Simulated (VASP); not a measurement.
VASP ran on this input.

**INCAR**
```
SYSTEM = GaN
PREC = Accurate
ENCUT = 520
EDIFF = 1E-6
NELM = 100
ALGO = Normal
LREAL = .FALSE.
LASPH = .TRUE.
ISMEAR = 0
SIGMA = 0.05
GGA = PE
LMAXMIX = 4
LWAVE = .FALSE.
LCHARG = .FALSE.
ISIF = 2
NBANDS = 7
```

### KPOINTS
```
Automatic mesh
0
Gamma
8 8 8
0 0 0
```

File POSCAR:
```
GaN
1
    0.0000000000     2.2600000000     2.2600000000
    2.2600000000     0.0000000000     2.2600000000
    2.2600000000     2.2600000000     0.0000000000
Ga N
1 1
Direct
  0.0000000000   0.0000000000   0.0000000000
  0.2500000000   0.2500000000   0.2500000000
```

POTCAR, in this order: Ga_d N (PBE.64 set). Program: vasp_std.

Output of the run:

File standard output:
```
 POSCAR found type information on POSCAR GaN
 POSCAR found :  2 types and       2 ions
 Reading from existing POTCAR
 Reading from existing POTCAR
 LDA part: xc-table for (Slater+PW92), standard interpolation

 -----------------------------------------------------------------------------
|                                                                             |
|     EEEEEEE  RRRRRR   RRRRRR   OOOOOOO  RRRRRR      ###     ###     ###     |
|     E        R     R  R     R  O     O  R     R     ###     ###     ###     |
|     E        R     R  R     R  O     O  R     R     ###     ###     ###     |
|     EEEEE    RRRRRR   RRRRRR   O     O  RRRRRR       #       #       #      |
|     E        R   R    R   R    O     O  R   R                               |
|     E        R    R   R    R   O     O  R    R      ###     ###     ###     |
|     EEEEEEE  R     R  R     R  OOOOOOO  R     R     ###     ###     ###     |
|                                                                             |
|     The number of bands is not sufficient to hold all electrons. I am       |
|     sorry, but this calculation does not make sense. If you want to         |
|     calculate only selected states, you need to set either EFERMI or        |
|     EREF. EREF specifies around which energy states are supposed to be      |
|     calculated.                                                             |
|     I found NBANDS = 7, NELECT = 18.                                        |
|                                                                             |
|       ---->  I REFUSE TO CONTINUE WITH THIS SICK JOB ... BYE!!! <----       |
|                                                                             |
 -----------------------------------------------------------------------------
```

Question: Read input and log: which fault does this run have?
A) a line-mode KPOINTS file was used for a self-consistent run
B) NBANDS is too small to hold all electrons
C) the Γ-only program was given a k-mesh
D) LEPSILON was set with a meta-GGA

Answer: B, NBANDS is too small to hold all electrons. VASP stops with an error: The number of bands is not sufficient to hold all electrons. I am sorry, but this calculation does not make sense. If you want to calculate only selected states, you need to set either EFERMI or EREF. EREF specifies around which energy states are supposed to be calculated. I found NBANDS = 7, NELECT = 18. ----> I REFUSE TO CONTINUE WITH THIS SICK JOB ... BYE!!! <----

To mend it, remove NBANDS.

The mended run (PBE GGA, plane waves, VASP's PBE PAW potentials (set 64)) converges, and its OSZICAR ends with
```
   1 F= -.12148130E+02 E0= -.12148130E+02  d E =-.300207E-11
```

The compound is GaN in the zinc blende structure, a metastable form; wurtzite is the usual one. The cell was not relaxed at this level.
